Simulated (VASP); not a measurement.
Here is the system:

```
GaN
1.0
    0.00000     2.27507     2.27507
    2.27507     0.00000     2.27507
    2.27507     2.27507     0.00000
Ga N
1 1
Direct
  0.95605   0.04395   0.95605
  0.25000   0.25000   0.25000
```

Computed with PBE GGA, VASP's PBE PAW potentials (set 64) (plane waves; VASP). Settings: 600 eV cut-off, 10×10×10 Γ-centred mesh, Gaussian smearing of 0.050 eV, potentials Ga_d N.

Problem. What does the run give for the energy per atom (σ→0), pressure, largest force, band gap (on the k-mesh) with the smallest direct gap where there is one?

Solution. 
The band gap (on the k-mesh) comes out as 1.28 eV and the smallest direct gap (on the k-mesh) is 1.28 eV. The energy per atom (σ→0) comes out as -5.968 eV/atom and the pressure comes out as 3.18 GPa. The largest force is 2.139 eV/Å.

The absolute energy has meaning only against runs of the same code, potentials and settings.

The compound is GaN in the zinc blende structure, a metastable form; wurtzite is the usual one. This cell was strained or had an atom moved on purpose.
